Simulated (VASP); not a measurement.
These are PBEsol GGA, VASP's PBE PAW potentials (set 64) (plane waves; VASP 6.6.1) values and carry that method's errors.

VASP input:

INCAR:
```
ALGO = Normal
DIPOL = 0.5 0.5 0.5
EDIFF = 1E-6
ENCUT = 300
GGA = PS
IDIPOL = 3
ISIF = 2
ISMEAR = 0
ISPIN = 2
LASPH = T
LCHARG = F
LDIPOL = T
LMAXMIX = 4
LORBIT = 11
LREAL = F
LWAVE = F
NELM = 100
PREC = Accurate
SIGMA = 0.136
SYSTEM = AlNi3
```

KPOINTS:
```
kpoints
0
Gamma
  7 5 1
```

**POSCAR**
```
AlNi3
1
    3.4878200000     0.0000000000     0.0000000000
    0.0000000000     4.9325220000     0.0000000000
    0.0000000000     0.0000000000    16.2279000000
Al Ni
3 9
Direct
  0.0000000000   0.6250000000   0.3848620000
  0.0000000000   0.1250000000   0.5383750000
  0.0000000000   0.6250000000   0.6918890000
  0.5000000000   0.3750000000   0.3081110000
  0.0000000000   0.1250000000   0.3848620000
  0.5000000000   0.8750000000   0.3081110000
  0.5000000000   0.8750000000   0.4616190000
  0.0000000000   0.6250000000   0.5383750000
  0.5000000000   0.3750000000   0.4616190000
  0.5000000000   0.3750000000   0.6151320000
  0.0000000000   0.1250000000   0.6918890000
  0.5000000000   0.8750000000   0.6151320000
```

POTCAR, in this order: Al Ni (PBE.64 set). Program: vasp_std. The INCAR's line for the spin-polarised start is left out here.

What VASP printed:

OUTCAR:
```
 ion  position               nearest neighbor table
   1  0.000  0.625  0.385-   5 2.47   5 2.47   6 2.47   4 2.47   4 2.47   6 2.47   9 2.47   7 2.47
                             7 2.47   9 2.47   8 2.49
   2  0.000  0.125  0.538-   8 2.47   8 2.47   9 2.47   7 2.47   7 2.47   9 2.47  12 2.47  10 2.47
                            10 2.47  12 2.47   5 2.49  11 2.49
   3  0.000  0.625  0.692-  11 2.47  11 2.47  12 2.47  10 2.47  10 2.47  12 2.47   8 2.49
   4  0.500  0.375  0.308-   6 2.47   6 2.47   1 2.47   5 2.47   1 2.47   5 2.47   9 2.49
   5  0.000  0.125  0.385-   1 2.47   1 2.47   6 2.47   4 2.47   4 2.47   6 2.47   9 2.47   7 2.47
                             7 2.47   9 2.47   2 2.49
   6  0.500  0.875  0.308-   4 2.47   4 2.47   5 2.47   1 2.47   1 2.47   5 2.47   7 2.49
   7  0.500  0.875  0.462-   9 2.47   9 2.47   2 2.47   8 2.47   2 2.47   8 2.47   1 2.47   5 2.47
                             5 2.47   1 2.47   6 2.49  12 2.49
   8  0.000  0.625  0.538-   2 2.47   2 2.47   9 2.47   7 2.47   7 2.47   9 2.47  12 2.47  10 2.47
                            10 2.47  12 2.47   1 2.49   3 2.49
   9  0.500  0.375  0.462-   7 2.47   7 2.47   8 2.47   2 2.47   2 2.47   8 2.47   1 2.47   5 2.47
                             5 2.47   1 2.47   4 2.49  10 2.49
  10  0.500  0.375  0.615-  12 2.47  12 2.47   8 2.47  11 2.47   2 2.47   3 2.47   2 2.47   3 2.47
                             8 2.47  11 2.47   9 2.49
  11  0.000  0.125  0.692-   3 2.47   3 2.47  12 2.47  10 2.47  10 2.47  12 2.47   2 2.49
  12  0.500  0.875  0.615-  10 2.47  10 2.47   8 2.47   2 2.47  11 2.47   3 2.47   2 2.47   3 2.47
                             8 2.47  11 2.47   7 2.49
  LATTYP: Found a simple orthorhombic cell.
 ALAT       =     3.4878200000
 B/A-ratio  =     1.4142134629
 C/A-ratio  =     4.6527343728
...
```

### OSZICAR
```
       N       E                     dE             d eps       ncg     rms          rms(c)
DAV:   1     0.571676039300E+03    0.57168E+03   -0.31667E+04  2888   0.119E+03
DAV:   2    -0.295871865690E+02   -0.60126E+03   -0.57949E+03  2888   0.324E+02
DAV:   3    -0.770566077991E+02   -0.47469E+02   -0.44971E+02  3072   0.124E+02
DAV:   4    -0.784360845817E+02   -0.13795E+01   -0.13603E+01  3276   0.208E+01
DAV:   5    -0.784821340425E+02   -0.46049E-01   -0.46013E-01  3764   0.314E+00    0.409E+01
DAV:   6    -0.105075390951E+03   -0.26593E+02   -0.30002E+02  3488   0.270E+02    0.644E+01
DAV:   7    -0.839289402176E+02    0.21146E+02   -0.14695E+02  3728   0.161E+02    0.447E+01
DAV:   8    -0.790344904387E+02    0.48944E+01   -0.92940E+01  3808   0.146E+02    0.421E+01
DAV:   9    -0.798717331674E+02   -0.83724E+00   -0.86297E+01  4136   0.124E+02    0.373E+01
DAV:  10    -0.719202216951E+02    0.79515E+01   -0.46374E+01  4096   0.994E+01    0.257E+01
DAV:  11    -0.680797476266E+02    0.38405E+01   -0.21047E+01  4316   0.778E+01    0.153E+01
DAV:  12    -0.683067462703E+02   -0.22700E+00   -0.13875E+01  4132   0.600E+01    0.169E+01
DAV:  13    -0.673984173948E+02    0.90833E+00   -0.76950E+00  3612   0.445E+01    0.919E+00
DAV:  14    -0.673826180706E+02    0.15799E-01   -0.27858E+00  3936   0.314E+01    0.948E+00
DAV:  15    -0.672001818776E+02    0.18244E+00   -0.13203E+00  3540   0.202E+01    0.755E+00
DAV:  16    -0.669146418418E+02    0.28554E+00   -0.59465E-01  3308   0.141E+01    0.436E+00
DAV:  17    -0.669013691397E+02    0.13273E-01   -0.56718E-01  3600   0.140E+01    0.381E+00
DAV:  18    -0.669023154043E+02   -0.94626E-03   -0.30585E-01  3380   0.110E+01    0.244E+00
DAV:  19    -0.669060884579E+02   -0.37731E-02   -0.18862E-01  3244   0.745E+00    0.162E+00
DAV:  20    -0.669752657988E+02   -0.69177E-01   -0.11518E-01  3300   0.546E+00    0.253E+00
DAV:  21    -0.669834830810E+02   -0.82173E-02   -0.57317E-02  3168   0.444E+00    0.190E+00
DAV:  22    -0.669936792533E+02   -0.10196E-01   -0.33627E-02  3192   0.289E+00    0.113E+00
DAV:  23    -0.670451781419E+02   -0.51499E-01   -0.38846E-02  3376   0.213E+00    0.589E-01
DAV:  24    -0.670989842474E+02   -0.53806E-01   -0.30886E-02  3020   0.916E-01    0.342E-01
DAV:  25    -0.671349153954E+02   -0.35931E-01   -0.18012E-02  3044   0.708E-01    0.303E-01
DAV:  26    -0.671540703445E+02   -0.19155E-01   -0.95032E-03  3048   0.643E-01    0.204E-01
DAV:  27    -0.671577047690E+02   -0.36344E-02   -0.11691E-03  3220   0.238E-01    0.224E-01
DAV:  28    -0.671593334287E+02   -0.16287E-02   -0.67149E-04  3696   0.292E-01    0.294E-01
DAV:  29    -0.671650385898E+02   -0.57052E-02   -0.15107E-03  3120   0.312E-01    0.353E-01
DAV:  30    -0.671749038203E+02   -0.98652E-02   -0.27837E-03  2976   0.306E-01    0.272E-01
DAV:  31    -0.671858854402E+02   -0.10982E-01   -0.47489E-03  3000   0.327E-01    0.223E-01
DAV:  32    -0.671908119791E+02   -0.49265E-02   -0.24654E-03  3108   0.287E-01    0.135E-01
DAV:  33    -0.671916682271E+02   -0.85625E-03   -0.34059E-04  3108   0.129E-01    0.114E-01
DAV:  34    -0.671917815053E+02   -0.11328E-03   -0.44281E-05  3348   0.640E-02    0.100E-01
DAV:  35    -0.671920169294E+02   -0.23542E-03   -0.15697E-04  3576   0.122E-01    0.757E-02
DAV:  36    -0.671922770735E+02   -0.26014E-03   -0.11148E-04  3720   0.923E-02    0.566E-02
DAV:  37    -0.671923399465E+02   -0.62873E-04   -0.18714E-04  3528   0.122E-01    0.493E-02
DAV:  38    -0.671921068808E+02    0.23307E-03   -0.17353E-04  3952   0.127E-01    0.411E-02
DAV:  39    -0.671920707820E+02    0.36099E-04   -0.49305E-05  3696   0.559E-02    0.309E-02
DAV:  40    -0.671922235055E+02   -0.15272E-03   -0.30169E-05  3556   0.461E-02    0.253E-02
DAV:  41    -0.671923921726E+02   -0.16867E-03   -0.27486E-05  3260   0.386E-02    0.127E-02
DAV:  42    -0.671926162308E+02   -0.22406E-03   -0.44135E-05  3164   0.396E-02    0.868E-03
DAV:  43    -0.671927518619E+02   -0.13563E-03   -0.28637E-05  3040   0.295E-02    0.651E-03
DAV:  44    -0.671927894614E+02   -0.37600E-04   -0.12333E-05  2448   0.195E-02    0.477E-03
DAV:  45    -0.671927951305E+02   -0.56691E-05   -0.31881E-06  2260   0.112E-02    0.319E-03
DAV:  46    -0.671927961360E+02   -0.10055E-05   -0.86975E-07  1872   0.594E-03    0.234E-03
DAV:  47    -0.671927965975E+02   -0.46147E-06   -0.13343E-07  1740   0.332E-03
   1 F= -.67192797E+02 E0= -.67112190E+02  d E =-.161212E+00  mag=    -0.0002
```

### OUTCAR
```
------------------------ aborting loop because EDIFF is reached ----------------------------------------
  FORCE on cell =-STRESS in cart. coord.  units (eV):
  Direction    XX          YY          ZZ          XY          YZ          ZX
  --------------------------------------------------------------------------------------
  Total       -4.5686288     -2.5899362     -2.9892816      0.0000000      0.0000112      0.0000000
  in kB      -26.2186928    -14.8632652    -17.1550503      0.0000000      0.0000644      0.0000000
  external PRESSURE =     -19.4123361 kB  Pullay stress =       0.0000000 kB
  volume of cell :      279.18
      direct lattice vectors                 reciprocal lattice vectors
     3.487820000  0.000000000  0.000000000     0.286712044  0.000000000  0.000000000
     0.000000000  4.932522000  0.000000000     0.000000000  0.202736045  0.000000000
     0.000000000  0.000000000 16.227900000     0.000000000  0.000000000  0.061622268
 POSITION                                       TOTAL-FORCE (eV/Angst)
 -----------------------------------------------------------------------------------
      0.00000      3.08283      6.24550         0.000000     -0.000010     -0.495062
      0.00000      0.61657      8.73670         0.000000      0.000003      0.090385
      0.00000      3.08283     11.22791         0.000000     -0.000000     -0.321693
      1.74391      1.84970      4.99999         0.000000     -0.002906      0.641664
      0.00000      0.61657      6.24550         0.000000     -0.000001     -0.578909
      1.74391      4.31596      4.99999         0.000000      0.002910      0.641671
      1.74391      4.31596      7.49111         0.000000     -0.070380     -0.141057
      0.00000      3.08283      8.73670         0.000000     -0.000002     -0.073601
      1.74391      1.84970      7.49111         0.000000      0.070380     -0.141056
      1.74391      1.84970      9.98230         0.000000      0.085194      0.467693
      0.00000      0.61657     11.22791         0.000000      0.000006     -0.557731
      1.74391      4.31596      9.98230         0.000000     -0.085193      0.467695
 -----------------------------------------------------------------------------------
    total drift:                               -0.000000     -0.000001      0.000327
  FREE ENERGIE OF THE ION-ELECTRON SYSTEM (eV)
  ---------------------------------------------------
  free  energy   TOTEN  =       -67.1927965975 eV

  energy  without entropy=      -67.0315841642  energy(sigma->0) =      -67.11219038

 total charge

# of ion       s       p       d       tot
------------------------------------------
    1        0.412   0.414   0.000   0.826
    2        0.409   0.420   0.000   0.829
    3        0.455   0.339   0.000   0.794
    4        0.470   0.312   8.401   9.183
    5        0.508   0.519   8.370   9.396
    6        0.470   0.312   8.401   9.183
    7        0.516   0.562   8.398   9.477
    8        0.519   0.567   8.397   9.482
    9        0.516   0.562   8.398   9.477
   10        0.515   0.537   8.387   9.439
   11        0.474   0.345   8.402   9.221
   12        0.515   0.537   8.387   9.439
--------------------------------------------------
tot          5.777   5.427  75.540  86.744

 magnetization (x)

# of ion       s       p       d       tot
------------------------------------------
    1       -0.000  -0.000   0.000  -0.000
    2        0.000   0.000   0.000   0.000
    3        0.000   0.000   0.000   0.000
    4        0.000  -0.000   0.000   0.000
    5       -0.000  -0.000   0.000   0.000
    6        0.000   0.000   0.000   0.000
    7        0.000   0.000  -0.000  -0.000
    8        0.000   0.000  -0.000  -0.000
    9        0.000   0.000  -0.000  -0.000
   10        0.000   0.000  -0.000  -0.000
   11        0.000  -0.000  -0.000  -0.000
   12        0.000   0.000  -0.000  -0.000
--------------------------------------------------
tot          0.000   0.000  -0.001  -0.001
```
(Selected blocks of OUTCAR.)

At this cut-off the stress carries a Pulay error, which pulls relaxed volumes low. The cell holds a wide vacuum, so values per volume refer to the whole cell. The Ni moments were started opposed, at +2 and −2 μB, and fell to zero. A ferromagnetic start isn't shown here and could end in another state, so this run alone doesn't show that the slab's ground state is non-magnetic.

The cell is an unrelaxed slab with vacuum, cut from the known intermetallic compound AlNi3 (usually written Ni3Al).
